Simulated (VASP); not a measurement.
VASP runs on MgCoF₆ (space group R-3) share one base input (LDA (Ceperley-Alder, Perdew-Zunger), plane waves, VASP's LDA PAW potentials (set 64)) and change the settings named in each case.

**POSCAR**
```
MgCoF6
1
    2.5092000000     1.4486870000     4.4313770000
   -2.5092000000     1.4486870000     4.4313770000
    0.0000000000    -2.8973750000     4.4313770000
Mg Co F
1 1 6
Direct
  0.5000000000   0.5000000000   0.5000000000
  0.0000000000   0.0000000000   0.0000000000
  0.8736100000   0.2401970000   0.6456400000
  0.1263900000   0.7598030000   0.3543600000
  0.6456400000   0.8736100000   0.2401970000
  0.3543600000   0.1263900000   0.7598030000
  0.2401970000   0.6456400000   0.8736100000
  0.7598030000   0.3543600000   0.1263900000
```

INCAR:
```
LMAXMIX = 4   # l cut-off of mixed one-centre charges
SIGMA = 0.01   # width (eV)
EDIFF = 1E-6
ISMEAR = -1
LCHARG = .FALSE.
ENCUT = 400   # plane-wave cut-off (eV)
LORBIT = 11
LWAVE = .FALSE.
ISIF = 2
LREAL = .FALSE.   # projection in real space or not
NELM = 100   # most electronic steps
LASPH = .TRUE.
SYSTEM = MgCoF6
ISPIN = 2
ALGO = Normal   # blocked Davidson
PREC = Accurate
```

File KPOINTS:
```
kpoints
0
G
 4 4 4
0 0 0
```

POTCAR, in this order: Mg Co F (LDA.64 set). Program: vasp_std. The INCAR's line for the spin-polarised start is left out here.

```csv
change,E(σ→0) (eV/atom),pressure (GPa),largest force (eV/Å),moment (μB),−TS (eV)
base run,-5.2227,-13.86,0.125,5.16,-0.0010
"GGA = PS, POTCAR Mg Co F (PBE.64 set)",-4.8868,[?],[?],5.00,0.0000
KPOINTS 3×3×3 Γ-centred mesh (SCF not converged),-5.2226,-13.86,0.109,4.74,-0.0062
"LDAU = .TRUE., LDAUJ = 0 0 0, LDAUL = -1 2 -1, LDAUTYPE = 2, LDAUU = 0 6.0 0",-4.8828,[?],[?],5.00,0.0000
```

Question: Some entries are withheld; supply them.

Answer: 
- GGA = PS, POTCAR Mg Co F (PBE.64 set), pressure (GPa): -9.62
- GGA = PS, POTCAR Mg Co F (PBE.64 set), largest force (eV/Å): 0.207
- LDAU = .TRUE., LDAUJ = 0 0 0, LDAUL = -1 2 -1, LDAUTYPE = 2, LDAUU = 0 6.0 0, pressure (GPa): -19.39
- LDAU = .TRUE., LDAUJ = 0 0 0, LDAUL = -1 2 -1, LDAUTYPE = 2, LDAUU = 0 6.0 0, largest force (eV/Å): 0.712

Energies of different potentials or functionals have different zeros.  The run has a spin-polarised start. Other spin orders were not tried in this run. At 400 eV the pressure can carry a Pulay error. The plain LDA runs have partly filled levels. The 3×3×3 run did not reach self-consistency in 100 steps, so its values are unreliable. The moment of 5.16 μB at 4×4×4 is not reliable either: it exceeds the 5.00 μB of fully polarised high-spin Co(IV) (d⁵), and the excess is a numerical artefact.

Left out are runs that ran out of time, are held back, or changed the cell or the kind of run, fixed moments of cells without a moment, rows past the twelfth, gaps on odd meshes, pressures of charged cells and columns that move by less than the noise.

The structure comes from a computed database's MgCoF6 entry; how it stands against other phases isn't given here. The cell was not relaxed at this level, forces remain on its atoms.
